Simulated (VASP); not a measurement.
# LaIn3 (Pm-3m) in VASP: single point with PBEsol

Aim: the single point of LaIn3 with PBEsol.

Program: VASP 6.6.1. These are calculated values, not measurements. Logs are shortened: lines on timing, memory, paths and dates and some standing lists are left out, and cuts for length are marked.

**1. The cell of the first run**

The structure is cubic, space group Pm-3m (No. 221). Conventional cell: a = 4.705 Å, b = 4.705 Å, c = 4.705 Å, α = 90.00°, β = 90.00°, γ = 90.00°. Within 4.4 Å of In (site symmetry 4/mmm) lie 8 In at 3.33 Å and 4 La at 3.33 Å. Within 4.4 Å of La (site symmetry m-3m) lie 12 In at 3.33 Å.

**2. Single point, PBEsol**

INCAR

```
SYSTEM = LaIn3
PREC = Accurate ; ENCUT = 500
EDIFF = 1E-6 ; ISMEAR = -1
SIGMA = 0.0432 ; LREAL = .FALSE.
LASPH = .TRUE. ; NELM = 200
ALGO = Normal ; ISIF = 2
LWAVE = .FALSE. ; LCHARG = .TRUE.
GGA = PS ; LELF = .TRUE.
LVHAR = .TRUE. ; NBANDS = 33
GGA_COMPAT = .FALSE. ; LMAXMIX = 6
```

KPOINTS

```
regular mesh
0
G
  7 7 7
  0 0 0
```

POSCAR

```
LaIn3
1.0
    4.7048170000      0.0000000000      0.0000000000
    0.0000000000      4.7048170000      0.0000000000
    0.0000000000      0.0000000000      4.7048170000
In La
3 1
Direct
    0.0000000000      0.5000000000      0.5000000000
    0.5000000000      0.0000000000      0.5000000000
    0.5000000000      0.5000000000      0.0000000000
    0.0000000000      0.0000000000      0.0000000000
```

Potentials or basis: VASP PAW PBE potentials, release 64 (In_d, La).

Launch:

```
> cat potpaw_PBE.64/In_d/POTCAR potpaw_PBE.64/La/POTCAR > POTCAR
> mpirun -np 1 vasp_std > vasp.out
```

OUTCAR:

```text
SYSTEM = LaIn3
   PREC = Accurate
   ENCUT = 500
   EDIFF = 1E-6
   ISMEAR = -1
   LREAL = .FALSE.
   LASPH = .TRUE.
   NELM = 200
   ISIF = 2
   GGA = PS

 ion  position               nearest neighbor table
   1  0.000  0.500  0.500-   2 3.33   3 3.33   4 3.33   3 3.33   4 3.33   2 3.33   4 3.33   4 3.33
                             2 3.33   3 3.33   3 3.33   2 3.33
   2  0.500  0.000  0.500-   1 3.33   3 3.33   4 3.33   3 3.33   4 3.33   1 3.33   3 3.33   3 3.33
                             1 3.33   4 3.33   4 3.33   1 3.33
   3  0.500  0.500  0.000-   1 3.33   2 3.33   4 3.33   1 3.33   2 3.33   2 3.33   4 3.33   2 3.33
                             1 3.33   4 3.33   1 3.33   4 3.33
   4  0.000  0.000  0.000-   1 3.33   2 3.33   3 3.33   1 3.33   2 3.33   1 3.33   3 3.33   1 3.33
                             2 3.33   3 3.33   2 3.33   3 3.33

  LATTYP: Found a simple cubic cell.
 ALAT       =     4.7048170000

  Lattice vectors:

 A1 = (   4.7048170000,   0.0000000000,   0.0000000000)
 A2 = (   0.0000000000,   4.7048170000,   0.0000000000)
 A3 = (   0.0000000000,   0.0000000000,   4.7048170000)

Analysis of symmetry for initial positions (statically):
=====================================================================
 Subroutine PRICEL returns:
 Original cell was already a primitive cell.

 Routine SETGRP: Setting up the symmetry group for a
 simple cubic supercell.

 Subroutine GETGRP returns: Found 48 space group operations
 (whereof 48 operations were pure point group operations)
 out of a pool of 48 trial point group operations.

The static configuration has the point symmetry O_h .

Analysis of symmetry for dynamics (positions and initial velocities):
=====================================================================
 Subroutine PRICEL returns:
 Original cell was already a primitive cell.

 Routine SETGRP: Setting up the symmetry group for a
 simple cubic supercell.

 Subroutine GETGRP returns: Found 48 space group operations
 (whereof 48 operations were pure point group operations)
 out of a pool of 48 trial point group operations.

The dynamic configuration has the point symmetry O_h .

 Subroutine INISYM returns: Found 48 space group operations
 (whereof 48 operations are pure point group operations),
 and found     1 'primitive' translations

----------------------------------------------------------------------------------------

                                     Primitive cell

  volume of cell :     104.1425

  direct lattice vectors                    reciprocal lattice vectors
     4.704817000  0.000000000  0.000000000     0.212548118  0.000000000  0.000000000
     0.000000000  4.704817000  0.000000000     0.000000000  0.212548118  0.000000000
     0.000000000  0.000000000  4.704817000     0.000000000  0.000000000  0.212548118

  length of vectors
     4.704817000  4.704817000  4.704817000     0.212548118  0.212548118  0.212548118

  position of ions in fractional coordinates (direct lattice)
     0.000000000  0.500000000  0.500000000
     0.500000000  0.000000000  0.500000000
     0.500000000  0.500000000  0.000000000
     0.000000000  0.000000000  0.000000000

  ion indices of the primitive-cell ions
   primitive index   ion index
                 1           1
                 2           2
                 3           3
                 4           4

----------------------------------------------------------------------------------------

 KPOINTS: regular mesh

Automatic generation of k-mesh.
 Grid dimensions read from file:
 generate k-points for:    7    7    7

 Generating k-lattice:

  Cartesian coordinates                     Fractional coordinates (reciprocal lattice)
     0.030364017  0.000000000  0.000000000     0.142857143  0.000000000  0.000000000
     0.000000000  0.030364017  0.000000000     0.000000000  0.142857143  0.000000000
     0.000000000  0.000000000  0.030364017     0.000000000  0.000000000  0.142857143

  Length of vectors
     0.030364017  0.030364017  0.030364017

  Shift w.r.t. Gamma in fractional coordinates (k-lattice)
     0.000000000  0.000000000  0.000000000

 Subroutine IBZKPT returns following result:
 ===========================================

 Found     20 irreducible k-points:

 Following reciprocal coordinates:
            Coordinates               Weight
  0.000000  0.000000  0.000000      1.000000
  0.142857  0.000000  0.000000      6.000000
  0.285714  0.000000  0.000000      6.000000
  0.428571  0.000000  0.000000      6.000000
  0.142857  0.142857  0.000000     12.000000
  0.285714  0.142857  0.000000     24.000000
[... 12 lines left out ...]
  0.428571  0.428571  0.285714     24.000000
  0.428571  0.428571  0.428571      8.000000
   k-points           NKPTS =     20   k-points in BZ     NKDIM =     20   number of bands    NBANDS=     33
   number of dos      NEDOS =    301   number of ions     NIONS =      4
   total plane-waves  NPLWV =  46656
   dimension x,y,z NGX =    36 NGY =   36 NGZ =   36
   dimension x,y,z NGXF=    72 NGYF=   72 NGZF=   72
   ions per type =               3   1
   NGX,Y,Z   is equivalent  to a cutoff of  12.72, 12.72, 12.72 a.u.
   NGXF,Y,Z  is equivalent  to a cutoff of  25.44, 25.44, 25.44 a.u.
 SYSTEM =  LaIn3
   PREC   = accura    normal or accurate (medium, high low for compatibility)
   ISTART =      0    job   : 0-new  1-cont  2-samecut
   ICHARG =      2    charge: 1-file 2-atom 10-const
   ISPIN  =      1    spin polarized calculation?
   LNONCOLLINEAR =      F non collinear calculations
   LSORBIT =      F    spin-orbit coupling
   LASPH  =      T    aspherical Exc in radial PAW
   ENCUT  =  500.0 eV  36.75 Ry    6.06 a.u.   8.58  8.58  8.58*2*pi/ulx,y,z
   NELM   =    200;   NELMIN=  2; NELMDL= -5     # of ELM steps
   EDIFF  = 0.1E-05   stopping-criterion for ELM
   LREAL  =      F    real-space projection
   EDIFFG = 0.1E-04   stopping-criterion for IOM
   NSW    =      0    number of steps for IOM
   IBRION =     -1    ionic relax: 0-MD 1-quasi-New 2-CG
   NFREE  =      0    steps in history (QN), initial steepest desc. (CG)
   ISIF   =      2    stress and relaxation
   ISYM   =      2    0-nonsym 1-usesym 2-fastsym
   POTIM  = 0.5000    time-step for ionic-motion
   TEBEG  =    0.0;   TEEND  =   0.0 temperature during run
   PSTRESS=    0.0 pullay stress
   NELECT =      50.0000    total number of electrons
   NUPDOWN=      -1.0000    fix difference up-down
   EMIN   =  10.00;   EMAX   =-10.00  energy-range for DOS
   EFERMI =   0.00;   METHOD = LEGACY
   ISMEAR =    -1;   SIGMA  =   0.04  broadening in eV -4-tet -1-fermi 0-gaus
   EFERMI_NEDOS =   21; number of points for ismear=-14 and -15
   IALGO  =     38    algorithm
   IMIX   =      4    mixing-type and parameters
     AMIX     =   0.40;   BMIX     =  1.00
     AMIX_MAG =   1.60;   BMIX_MAG =  1.00
  volume/ion in A,a.u.               =      26.04       175.70
  Fermi-wavevector in a.u.,A,eV,Ry     =   1.281904  2.422447 22.358145  1.643277
  Thomas-Fermi vector in A             =   2.414246
   LORBIT       =      0    0 simple, 1 ext, 2 COOP (PROOUT), +10 PAW based schemes
   GGA     = PS    functional components
   LHFCALC =     F    Hartree Fock is set to
   AEXX    =    0.0000 exact exchange contribution
   IVDW    =     0    specifies the selected vdW correction
   LEPSILON=     F    determine dielectric tensor
   LRPA    =     F    only Hartree local field effects (RPA)
 non-spin polarized calculation
  energy-cutoff  :      500.00
  volume of cell :      104.14
 maximum number of plane-waves:      2657
 NGX is ok and might be reduce to    36
   NGX = 17   NGY = 17   NGZ = 17

 number of electron      50.0000016 magnetization

 Free energy of the ion-electron system (eV)
  ---------------------------------------------------
  ext. energy  EPLUGINS =         0.00000000
  ---------------------------------------------------
  free energy    TOTEN  =       -16.39946539 eV

  energy without entropy =      -16.38660351  energy(sigma->0) =      -16.39303445

 E-fermi :   8.3345     XC(G=0): -10.6576

 val. band max:        8.2438317384   @ k =   0.2857   0.1429   0.0000
 cond. band min:       8.3958876726   @ k =   0.4286   0.4286   0.1429
 fundamental gap:      0.1520559342
 Fermi energy:         8.3345435435

 k-point     1 :       0.0000    0.0000    0.0000
  band No.  band energies     occupation
      1     -24.0337      2.00000
      2      -7.8184      2.00000
      3      -7.8184      2.00000
      4      -7.8184      2.00000
      5      -6.1219      2.00000
      6      -6.1219      2.00000
[... 25 lines left out ...]
     32      10.7115      0.00000
     33      10.9875      0.00000

 k-point     2 :       0.1429    0.0000    0.0000
  band No.  band energies     occupation
      1     -24.0326      2.00000
      2      -7.8668      2.00000
      3      -7.8335      2.00000
      4      -7.8335      2.00000
      5      -6.1164      2.00000
      6      -6.0927      2.00000
[... 25 lines left out ...]
     32      10.7648      0.00000
     33      11.0325      0.00000

 k-point     3 :       0.2857    0.0000    0.0000
  band No.  band energies     occupation
      1     -24.0302      2.00000
      2      -7.9701      2.00000
      3      -7.8662      2.00000
      4      -7.8662      2.00000
      5      -6.1030      2.00000
      6      -6.0244      2.00000
[... 25 lines left out ...]
     32      10.7922      0.00000
     33      10.9158      0.00000

 k-point     4 :       0.4286    0.0000    0.0000
  band No.  band energies     occupation
      1     -24.0282      2.00000
      2      -8.0480      2.00000
      3      -7.8911      2.00000
      4      -7.8911      2.00000
      5      -6.0912      2.00000
      6      -5.9543      2.00000
[... 529 lines left out ...]
     32      10.7331      0.00000
     33      10.8540      0.00000

 k-point    19 :       0.4286    0.4286    0.2857
  band No.  band energies     occupation
      1     -24.0217      2.00000
      2      -7.9700      2.00000
      3      -7.9481      2.00000
      4      -7.9262      2.00000
      5      -6.0096      2.00000
      6      -5.9796      2.00000
[... 25 lines left out ...]
     32      10.7420      0.00000
     33      10.8488      0.00000

 k-point    20 :       0.4286    0.4286    0.4286
  band No.  band energies     occupation
      1     -24.0205      2.00000
      2      -7.9426      2.00000
      3      -7.9246      2.00000
      4      -7.9246      2.00000
      5      -6.0140      2.00000
      6      -5.9969      2.00000
[... 25 lines left out ...]
     32      10.7115      0.00000
     33      10.8564      0.00000

------------------------ aborting loop because EDIFF is reached ----------------------------------------

  FORCE on cell =-STRESS in cart. coord.  units (eV):
  Direction    XX          YY          ZZ          XY          YZ          ZX
  --------------------------------------------------------------------------------------
  -------------------------------------------------------------------------------------
  Total        0.1075228      0.1075228      0.1075228     -0.0000000      0.0000000      0.0000000
  in kB        1.6541811      1.6541811      1.6541811     -0.0000000      0.0000000      0.0000000
  external PRESSURE =       1.6541811 kB  Pullay stress =       0.0000000 kB

 VOLUME and BASIS-vectors are now :
 -----------------------------------------------------------------------------
  energy-cutoff  :      500.00
  volume of cell :      104.14
      direct lattice vectors                 reciprocal lattice vectors
     4.704817000  0.000000000  0.000000000     0.212548118  0.000000000  0.000000000
     0.000000000  4.704817000  0.000000000     0.000000000  0.212548118  0.000000000
     0.000000000  0.000000000  4.704817000     0.000000000  0.000000000  0.212548118

 POSITION                                       TOTAL-FORCE (eV/Angst)
 -----------------------------------------------------------------------------------
      0.00000      2.35241      2.35241         0.000000      0.000000      0.000000
      2.35241      0.00000      2.35241         0.000000      0.000000      0.000000
      2.35241      2.35241      0.00000         0.000000      0.000000      0.000000
      0.00000      0.00000      0.00000         0.000000      0.000000      0.000000
 -----------------------------------------------------------------------------------
    total drift:                                0.000000      0.000000      0.000000

  FREE ENERGIE OF THE ION-ELECTRON SYSTEM (eV)
  ---------------------------------------------------
  free  energy   TOTEN  =       -16.3994653928 eV

  energy  without entropy=      -16.3866035139  energy(sigma->0) =      -16.39303445
```

It took 68 s on 1 thread of Intel Xeon (Emerald Rapids), shared host; peak memory 0.24 GiB.

What came out:

* Free energy: -16.3995 eV
* Pressure: 0.2 GPa
* Band gap on the k mesh: zero (bands 25 and 26 overlap by 1.43 eV)

Levels at points of the mesh, in eV from the Fermi level:
```tsv
k point	band 22	band 23	band 24	band 25	band 26	band 27	band 28	band 29
(0.00, 0.00, 0.00)	-2.95	-1.01	-1.01	-1.01	1.75	1.75	1.75	2.35
```

Caveat: the PAW data sets were made with another functional, which shifts forces and pressure a little; spin-orbit coupling is left out, which moves the levels of the heavy elements.

The gap in the log of VASP goes by the Fermi energy; the results here count the filled bands.